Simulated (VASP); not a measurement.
Here is the system:

```yaml
crystal:
  lattice:
    - [-0.00953, 6.31381, 6.31381]
    - [6.30427, 0.00001, 6.30427]
    - [3.15214, 3.15214, 0.00000]
  atoms:
    - { symbol: In, position: [0.98515, 0.00495, 0.00990] }
    - { symbol: In, position: [0.98515, 0.50495, 0.00990] }
    - { symbol: In, position: [0.51392, 0.99536, 0.99072] }
    - { symbol: In, position: [0.51392, 0.49536, 0.99072] }
    - { symbol: Sb, position: [0.12722, 0.12426, 0.24852] }
    - { symbol: Sb, position: [0.12722, 0.62426, 0.24852] }
    - { symbol: As, position: [0.62370, 0.12543, 0.25087] }
    - { symbol: As, position: [0.62370, 0.62543, 0.25087] }
```

Level of theory: PBEsol GGA, VASP's PBE PAW potentials (set 64) (plane waves; VASP). Run with 400 eV cut-off, 5×5×9 Γ-centred mesh, tetrahedra with Blöchl corrections, potentials In_d Sb As.

The cores are frozen, which limits the accuracy of field gradients.

Problem. Give the principal components of the electric field gradient (V/Å²) and the asymmetry η at each nucleus.

Solution. 
```tsv
atom	Vxx	Vyy	Vzz	η
In1	-1.0	-0.5	1.5	0.32
In2	-1.0	-0.5	1.5	0.32
In3	2.5	2.2	-4.7	0.05
In4	2.5	2.2	-4.7	0.05
Sb5	-23.9	-23.0	46.8	0.02
Sb6	-23.9	-23.0	46.8	0.02
As7	13.9	13.7	-27.6	0.01
As8	13.9	13.7	-27.6	0.01
```

The structure was generated: In4As2Sb2 was put into an ordered model structure (R3m), which need not be its known phase. It was relaxed first. Every atom sits on a threefold axis, so by symmetry Vxx = Vyy and η = 0 at each nucleus. The nonzero η in the table are numerical artefacts: the doubled cell and its 5×5×9 mesh don't keep the threefold axis. They show most at In1 and In2, where the gradient itself is small, so that its components are also the least certain.
